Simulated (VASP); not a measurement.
These are r2SCAN meta-GGA, VASP's PBE PAW potentials (set 64) (plane waves; VASP) values and carry that method's errors.

Input for VASP

**POSCAR**
```
BeO
1.0
  1.3728338305  -2.3778183592   0.0000000000
  1.3728338305   2.3778183592   0.0000000000
  0.0000000000   0.0000000000   4.4584587490
Be O
2 2
Cartesian
  1.3728338305  -0.7926077049   2.2292724642
  1.3728338305   0.7926077049   0.0000430897
  1.3728338305  -0.7926077049   3.9144836920
  1.3728338305   0.7926077049   1.6852543175
```

### KPOINTS
```
Automatic mesh
0
Gamma
9 9 5
0 0 0
```

INCAR:
```
SYSTEM = BeO
PREC = Accurate
ENCUT = 520
EDIFF = 1E-7
NELM = 100
ALGO = Normal
LREAL = .FALSE.
LASPH = .TRUE.
ISMEAR = 0
SIGMA = 0.05
METAGGA = R2SCAN
LMIXTAU = .TRUE.
LWAVE = .FALSE.
LCHARG = .FALSE.
ISIF = 4
IBRION = 2
NSW = 30
EDIFFG = -0.01
```

POTCAR, in this order: Be O (PBE.64 set). Program: vasp_std.

Q: Estimate the energy per atom (σ→0), pressure, band gap (on the k-mesh).

A: 
```
Item                              Result
------------------------  --------------
energy per atom (σ→0)     -8.134 eV/atom
band gap (on the k-mesh)         7.92 eV
pressure                      -11.21 GPa
```

OSZICAR:
```
...
DAV:  16    -0.325346579573E+02   -0.18794E-05   -0.31429E-05  1092   0.556E-02    0.559E-03
DAV:  17    -0.325346486133E+02    0.93440E-05   -0.37767E-06  1100   0.190E-02    0.171E-03
DAV:  18    -0.325346472056E+02    0.14077E-05   -0.57466E-07   996   0.842E-03    0.847E-04
DAV:  19    -0.325346446859E+02    0.25197E-05   -0.12473E-07   576   0.422E-03    0.262E-04
DAV:  20    -0.325346450547E+02   -0.36883E-06   -0.15200E-08   544   0.189E-03    0.411E-05
DAV:  21    -0.325346447643E+02    0.29037E-06   -0.10344E-09   540   0.474E-04    0.392E-05
DAV:  22    -0.325346448064E+02   -0.42115E-07   -0.14146E-10   528   0.168E-04
   1 F= -.32534645E+02 E0= -.32534645E+02  d E =-.325346E+02
```

The compound is BeO in the wurtzite structure. This cell is one point of a volume scan, at 1.06 of the reference volume.
